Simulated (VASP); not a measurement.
Crystal: Ca2ZrN2.

```xyz
5
Lattice="-2.0140 2.6436 3.8721 2.0140 -2.6436 3.8721 2.0140 2.6436 -3.8721" Properties=species:S:1:pos:R:3 pbc="T T T"
Ca    0.0000    2.6436    1.5486
Ca    2.0140    0.0000    2.3235
Zr    0.0000    0.0000    0.0000
N     2.0140    1.5144    0.0000
N     0.0000    1.1292    3.8721
```

The cell was built by a generator and needn't be a form met in nature.

```yaml
Program: VASP 6.6.1
Task: relaxation of cell and atoms
Functional: PBE
Potentials_or_basis: VASP PAW PBE potentials, release 64 (Ca_sv, Zr_sv, N)
Cutoff: 520 eV
k_mesh: 4 × 4 × 4
Occupations: gaussian, width 0.15 eV
Spin: no spin polarisation
```

At the start: pressure -4.8 GPa; volume 16.49 Å³/atom.

Q: How do energy, volume and symmetry change on relaxing?

A: Over 16 steps the energy falls by 1022.5 meV/atom and the volume is 17.46 Å³/atom (+5.8 %); space group Immm (No. 71, to 0.05 Å).

Step by step:
```csv
step,energy change (eV),largest force (eV/Å),pressure (GPa),volume (Å³)
1,0.0000,2.4900,-4.83,82.46
2,-3.3303,2.3939,9.74,75.19
3,-3.3682,2.6682,12.91,74.27
4,-4.4979,2.1428,0.80,85.34
5,-4.5035,2.0980,0.39,85.95
6,-4.9041,0.7340,-3.73,88.45
7,-4.9044,0.6885,-3.67,88.48
8,-5.0208,0.8008,3.13,84.15
9,-5.0268,0.6827,1.95,84.86
10,-5.0932,0.1579,1.27,85.73
11,-5.0945,0.0773,1.21,85.87
12,-5.1094,0.1448,-0.66,87.72
13,-5.1097,0.1203,-0.65,87.56
14,-5.1097,0.1051,-0.51,87.46
15,-5.1115,0.0709,0.43,87.17
16,-5.1124,0.0344,0.16,87.28
```

Final structure:
```cif
data_structure
_symmetry_space_group_name_H-M 'P 1'
_symmetry_Int_Tables_number 1
_cell_length_a 5.6896
_cell_length_b 5.6896
_cell_length_c 5.6896
_cell_angle_alpha 147.565
_cell_angle_beta 116.045
_cell_angle_gamma 73.556
_cell_volume 87.28
loop_
_atom_site_label
_atom_site_type_symbol
_atom_site_fract_x
_atom_site_fract_y
_atom_site_fract_z
_atom_site_occupancy
Ca1 Ca 0.65248 0.15248 0.50000 1
Ca2 Ca 0.34752 0.84752 0.50000 1
Zr1 Zr 0.00000 0.00000 0.00000 1
N1 N 0.24945 0.50000 0.74945 1
N2 N 0.75055 0.50000 0.25055 1
```

Caveat: the k mesh is coarse (spacing up to 0.49 Å⁻¹), so the values aren't converged; the relaxation stopped at a loose force limit of 0.08 eV/Å, so its end isn't a converged minimum.

The PBE cell relaxation behind this (5 atoms in its input) took 3 min (wall time) on one MPI rank of Intel Xeon Platinum 8375C (Ice Lake). Launch command: `mpirun -np 1 vasp_std > vasp.out`. The host was shared with other jobs.
